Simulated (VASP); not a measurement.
A convergence study with VASP on FePt (L1_0): a few settings are varied, all else stays as given below, so the limit is that of these other settings. The cell's lengths are 1 % over those of the tabulated start and one atom is moved, so it is off equilibrium.

```yaml
crystal:
  lattice:
    - [2.74720, 0.00000, 0.00000]
    - [0.00000, 2.74720, 0.00000]
    - [0.00000, 0.00000, 3.74710]
  atoms:
    - { symbol: Fe, position: [0.00000, 0.00000, 0.00000], spin: 3.0 }
    - { symbol: Pt, position: [0.52206, 0.50000, 0.50000] }
```

Method: PBE GGA, VASP's PBE PAW potentials (set 64) (plane waves; VASP). The last row used: LREAL = Auto, 600 eV cut-off, 11×11×8 Γ-centred mesh, first-order Methfessel-Paxton smearing of 0.10 eV, potentials Fe Pt.

```
setting                                        E (eV/atom)  pressure (GPa)  largest force (eV/Å)  moment (μB)  plane waves
---------------------------------------------  -----------  --------------  --------------------  -----------  -----------
ENCUT = 300, LREAL = .FALSE., PREC = Normal        -7.4047           -2.31                 0.227        3.322          346
ENCUT = 400, LREAL = .FALSE., PREC = Normal        -7.3981           -2.08                 0.229        3.320          528
ENCUT = 500, LREAL = .FALSE., PREC = Normal        -7.3981           -1.89                 0.229        3.320          736
ENCUT = 600, LREAL = .FALSE., PREC = Normal        -7.3980           -1.87                 0.229        3.320          961
ENCUT = 500, LREAL = .FALSE., PREC = Accurate      -7.3981           -1.89                 0.229        3.320          736
ENCUT = 600, LREAL = .FALSE., PREC = Accurate      -7.3980           -1.87                 0.229        3.320          961
ENCUT = 300, LREAL = Auto, PREC = Normal           -7.4043           -2.19                 0.221        3.322          346
ENCUT = 400, LREAL = Auto, PREC = Normal           -7.3985           -2.09                 0.221        3.320          528
ENCUT = 500, LREAL = Auto, PREC = Normal           -7.3983           -1.82                 0.233        3.320          736
ENCUT = 600, LREAL = Auto, PREC = Normal           -7.3984           -1.84                 0.230        3.320          961
ENCUT = 300, LREAL = Auto, PREC = Accurate         -7.4048           -2.33                 0.227        3.322          346
ENCUT = 400, LREAL = Auto, PREC = Accurate         -7.3982           -2.09                 0.229        3.320          528
ENCUT = 500, LREAL = Auto, PREC = Accurate         -7.3984           -1.89                 0.230        3.320          736
ENCUT = 600, LREAL = Auto, PREC = Accurate         -7.3984           -1.88                 0.229        3.320          961
```

Left out are rungs that failed or repeat a setting and relaxations that didn't move; long series are thinned to 24 rows.

The compound is FePt in the L1_0 structure. The cell was not relaxed at this level, it is distorted from the ideal structure. The spin order is the one that the start imposed; others were not tried in this run.
